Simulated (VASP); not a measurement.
Level of theory: r2SCAN meta-GGA with spin-orbit coupling, VASP's PBE PAW potentials (set 64) (plane waves; VASP).

VASP input:

File KPOINTS_OPT:
```
k-points along high-symmetry lines
8
Line-mode
Reciprocal
  0.000000   0.000000   0.000000 ! GAMMA
  0.000000   0.500000   0.000000 ! X

  0.000000   0.500000   0.000000 ! X
  0.500000   0.500000   0.000000 ! M

  0.500000   0.500000   0.000000 ! M
  0.000000   0.000000   0.000000 ! GAMMA

  0.000000   0.000000   0.000000 ! GAMMA
  0.500000   0.500000   0.500000 ! R

  0.500000   0.500000   0.500000 ! R
  0.000000   0.500000   0.000000 ! X

  0.500000   0.500000   0.500000 ! R
  0.500000   0.500000   0.000000 ! M
```

File POSCAR:
```
BaSnO3
1.0
  4.1446870019   0.0000000000   0.0000000000
  0.0000000000   4.1446870019   0.0000000000
  0.0000000000   0.0000000000   4.1446870019
Ba Sn O
1 1 3
Cart
  0.0000000000   0.0000000000   0.0000000000
  2.0723435010   2.0723435010   2.0723435010
  2.0723435010   0.0000000000   2.0723435010
  0.0000000000   2.0723435010   2.0723435010
  2.0723435010   2.0723435010   0.0000000000
```

### KPOINTS
```
Automatic mesh
0
Gamma
5 5 5
0 0 0
```

### INCAR
```
ALGO=Normal
EDIFF=1E-6
ENCUT=520
GGA_COMPAT=F
ISMEAR=0
LASPH=T
LCHARG=F
LMAXMIX=4
LMIXTAU=T
LREAL=F
LSORBIT=T
LWAVE=F
MAGMOM=0 0 0 0 0 0 0 0 0 0 0 0 0 0 0
METAGGA=R2SCAN
NELM=100
PREC=Accurate
SIGMA=0.05
SYSTEM=BaSnO3
```

POTCAR, in this order: Ba_sv Sn_d O (PBE.64 set). Program: vasp_ncl.

**Question.** Predict the energy per atom (σ→0), band gap (over mesh and band path).

**Answer.** 
- energy per atom (σ→0): -16.310 eV/atom
- band gap (over mesh and band path): 1.42 eV

File OSZICAR:
```
...
DAV:  18    -0.815482443093E+02   -0.44220E-05   -0.43281E-06   996   0.209E-02    0.635E-04
DAV:  19    -0.815482451100E+02   -0.80066E-06   -0.43248E-07   726   0.684E-03
   1 F= -.81548245E+02 E0= -.81548245E+02  d E =-.882236E-11  mag=    -0.0000    -0.0000    -0.0000
       N       E                     dE             ncg
       N       E                     dE             ncg
       N       E                     dE             ncg
       N       E                     dE             ncg
       N       E                     dE             ncg
```

The compound is BaSnO3 in the cubic perovskite structure. It was relaxed first.
